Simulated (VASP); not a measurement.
Input:

```
CELL_PARAMETERS angstrom
      4.06305     0.00000     0.00000
      0.00000     4.06305     0.00000
      0.00000     0.00000     4.06305
ATOMIC_POSITIONS crystal
  Ti 0.00000 0.00000 0.00000
  Pt 0.00000 0.50000 0.50000
  Pt 0.50000 0.00000 0.50000
  Pt 0.50000 0.50000 0.00000
```

All values below come from vdW-DF2, VASP's PBE PAW potentials (set 64) (plane waves; VASP). Numerical set-up: 520 eV cut-off, 9×9×9 Γ-centred mesh, tetrahedra with Blöchl corrections, potentials Ti_sv Pt.

Unless said otherwise, spin-orbit coupling is left out, though it shifts the bands of the heavy elements here.

### Question
Tabulate the total density of states (states/eV per cell) against energy (eV; zero at the valence-band maximum or, without a gap, the Fermi level), for the occupied states only.

### Answer

(E (eV), DOS (states/eV)): (-9.98, 0.00); (-9.42, 0.00); (-8.85, 0.01); (-8.28, 0.25); (-7.72, 0.41); (-7.15, 0.64); (-6.58, 1.12); (-6.11, 1.36); (-5.54, 6.26); (-4.98, 7.13); (-4.41, 5.36); (-3.84, 7.71); (-3.27, 5.54); (-2.71, 7.29); (-2.14, 9.83); (-1.57, 3.81); (-1.01, 2.62); (-0.44, 2.39); (0.03, 1.77)
Within 2 eV below the Fermi level the largest weight inside VASP's projection spheres is Pt d.

The compound is Pt3Ti in the L1_2 structure. It was relaxed first, which changed the volume by +11 %.
